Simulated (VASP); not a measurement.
Computed with PBEsol GGA, VASP's PBE PAW potentials (set 64) (plane waves; VASP).

Input for VASP

**INCAR**
```
# general
SYSTEM   =  PbI2
PREC     =  Accurate
ENCUT    =  300
LREAL    =  .FALSE.
LASPH    =  .TRUE.

# electronic loop
EDIFF    =  1E-6
NELM     =  100
ALGO     =  Normal
LMAXMIX  =  4

# smearing
ISMEAR   =  -1
SIGMA    =  0.05

# functional
GGA      =  PS

# ions
ISIF     =  2

# output
LWAVE    =  .FALSE.
LCHARG   =  .FALSE.
```

**POSCAR**
```
PbI2
1.0
  2.2941830000   1.3245470000  14.5646040000
 -2.2941830000   1.3245470000  14.5646040000
  0.0000000000  -2.6490940000  14.5646040000
Pb I
2 4
Cart
  0.0000000000   0.0000000000   0.0000000000
  0.0000000000   0.0000000000  21.8469060000
 -0.0000000000   0.0000000000  38.2546752008
  0.0000000000   0.0000000000   5.4391367992
  0.0000000000   0.0000000000  30.9726644929
 -0.0000000000   0.0000000000  12.7211475071
```

**KPOINTS**
```
Automatic mesh
0
Gamma
3 3 3
0 0 0
```

POTCAR, in this order: Pb_d I (PBE.64 set). Program: vasp_std.

Output of the run:

OUTCAR:
```
 ion  position               nearest neighbor table
   1  0.000  0.000  0.000-   5 3.23   6 3.23   5 3.23   5 3.23   6 3.23   6 3.23
   2  0.500  0.500  0.500-   4 3.23   3 3.23   4 3.23   4 3.23   3 3.23   3 3.23
   3  0.876  0.876  0.876-   2 3.23   2 3.23   2 3.23
   4  0.124  0.124  0.124-   2 3.23   2 3.23   2 3.23
   5  0.709  0.709  0.709-   1 3.23   1 3.23   1 3.23
   6  0.291  0.291  0.291-   1 3.23   1 3.23   1 3.23
  LATTYP: Found a trigonal (rhomboedric) cell.
 ALAT       =    14.8035600471
 COS(alpha) =     0.9519654451
 Subroutine PRICEL returns:
 Original cell was already a primitive cell.
 Subroutine GETGRP returns: Found 12 space group operations
The static configuration has the point symmetry D_3d.
The dynamic configuration has the point symmetry D_3d.
 Subroutine INISYM returns: Found 12 space group operations
 Subroutine IBZKPT returns following result:
 Found      6 irreducible k-points:

 Following reciprocal coordinates:
            Coordinates               Weight
  0.000000  0.000000  0.000000      1.000000
  0.333333  0.000000 -0.000000      6.000000
  0.333333  0.333333 -0.000000      6.000000
 -0.333333  0.333333  0.000000      6.000000
...
```

**OSZICAR**
```
       N       E                     dE             d eps       ncg     rms          rms(c)
DAV:   1     0.412390702968E+03    0.41239E+03   -0.17605E+04   404   0.975E+02
DAV:   2     0.235514262335E+02   -0.38884E+03   -0.38282E+03   470   0.314E+02
DAV:   3    -0.174770798826E+02   -0.41029E+02   -0.40895E+02   495   0.118E+02
DAV:   4    -0.189763181951E+02   -0.14992E+01   -0.14984E+01   516   0.295E+01
DAV:   5    -0.190030777828E+02   -0.26760E-01   -0.26756E-01   573   0.346E+00    0.488E+00
DAV:   6    -0.186677529996E+02    0.33532E+00   -0.55768E-01   464   0.507E+00    0.330E+00
DAV:   7    -0.186577700772E+02    0.99829E-02   -0.36396E-01   515   0.280E+00    0.101E+00
DAV:   8    -0.186517918858E+02    0.59782E-02   -0.60850E-02   466   0.184E+00    0.459E-01
DAV:   9    -0.186523814225E+02   -0.58954E-03   -0.45494E-03   500   0.456E-01    0.111E-01
DAV:  10    -0.186524230439E+02   -0.41621E-04   -0.54999E-04   532   0.186E-01    0.354E-02
DAV:  11    -0.186524341585E+02   -0.11115E-04   -0.65605E-05   567   0.472E-02    0.184E-02
DAV:  12    -0.186524393070E+02   -0.51485E-05   -0.14388E-05   452   0.218E-02    0.483E-03
DAV:  13    -0.186524392829E+02    0.24086E-07   -0.11835E-06   362   0.889E-03
   1 F= -.18652439E+02 E0= -.18652439E+02  d E =-.549486E-10
```

File OUTCAR:
```
------------------------ aborting loop because EDIFF is reached ----------------------------------------
  FORCE on cell =-STRESS in cart. coord.  units (eV):
  Direction    XX          YY          ZZ          XY          YZ          ZX
  --------------------------------------------------------------------------------------
  Total       -0.9138662     -0.9138660     -0.8419498      0.0000000      0.0000000      0.0000000
  in kB       -5.5137599     -5.5137584     -5.0798561      0.0000000      0.0000000      0.0000000
  external PRESSURE =      -5.3691248 kB  Pullay stress =       0.0000000 kB
  volume of cell :      265.55
      direct lattice vectors                 reciprocal lattice vectors
     2.294183000  1.324547000 14.564604000     0.217942509  0.125829183  0.022886536
    -2.294183000  1.324547000 14.564604000    -0.217942509  0.125829183  0.022886536
     0.000000000 -2.649094000 14.564604000     0.000000000 -0.251658366  0.022886536
 POSITION                                       TOTAL-FORCE (eV/Angst)
 -----------------------------------------------------------------------------------
      0.00000      0.00000      0.00000         0.000000     -0.000000      0.000000
      0.00000      0.00000     21.84691         0.000000     -0.000000      0.000000
      0.00000      0.00000     38.25468         0.000000     -0.000000     -0.031161
      0.00000      0.00000      5.43914         0.000000      0.000000      0.031161
      0.00000      0.00000     30.97266         0.000000      0.000000     -0.030919
      0.00000      0.00000     12.72115         0.000000     -0.000000      0.030919
 -----------------------------------------------------------------------------------
    total drift:                               -0.000000     -0.000000      0.000000
  FREE ENERGIE OF THE ION-ELECTRON SYSTEM (eV)
  ---------------------------------------------------
  free  energy   TOTEN  =       -18.6524392829 eV

  energy  without entropy=      -18.6524392828  energy(sigma->0) =      -18.65243928
```
(Selected blocks of OUTCAR.)

File OUTCAR:
```
 val. band max:        1.8911636626   @ k =   0.0000   0.0000   0.0000

 cond. band min:       4.1653339384   @ k =   0.0000   0.0000   0.0000


 Fermi energy:         3.0012530547

 k-point     1 :       0.0000    0.0000    0.0000
  band No.  band energies     occupation
      1     -13.9853      2.00000
      2     -13.9853      2.00000
      3     -13.9780      2.00000
      4     -13.9763      2.00000
      5     -13.9763      2.00000
      6     -13.9689      2.00000
      7     -13.9637      2.00000
      8     -13.9637      2.00000
      9     -13.9546      2.00000
     10     -13.9546      2.00000
     11     -10.0917      2.00000
     12      -9.9959      2.00000
     13      -9.5646      2.00000
     14      -9.4332      2.00000
     15      -4.8226      2.00000
     16      -4.7071      2.00000
     17       0.3328      2.00000
     18       0.9366      2.00000
     19       0.9366      2.00000
     20       0.9624      2.00000
     21       1.0258      2.00000
     22       1.0258      2.00000
     23       1.1789      2.00000
     24       1.1789      2.00000
     25       1.2488      2.00000
     26       1.2835      2.00000
     27       1.2835      2.00000
     28       1.8912      2.00000
     29       4.1653      0.00000
     30       4.3370      0.00000
     31       5.2136      0.00000
     32       5.2136      0.00000
     33       5.2755      0.00000

 k-point     2 :       0.3333    0.0000   -0.0000
  band No.  band energies     occupation
      1     -14.0172      2.00000
      2     -14.0082      2.00000
      3     -13.9823      2.00000
      4     -13.9734      2.00000
      5     -13.9728      2.00000
      6     -13.9637      2.00000
      7     -13.9623      2.00000
      8     -13.9533      2.00000
      9     -13.9527      2.00000
     10     -13.9437      2.00000
     11      -9.6806      2.00000
     12      -9.6199      2.00000
     13      -9.3569      2.00000
     14      -9.2885      2.00000
     15      -5.2035      2.00000
...
```

At this cut-off the stress carries a Pulay error, which pulls relaxed volumes low. Unless said otherwise, spin-orbit coupling is left out, though it shifts the bands of the heavy elements here.

The structure comes from a computed database's PbI2 entry; how it stands against other phases isn't given here. The cell was not relaxed at this level. The k-mesh is coarse (spacing up to 0.53 per Å, 2π included), so the numbers may not be converged in it.
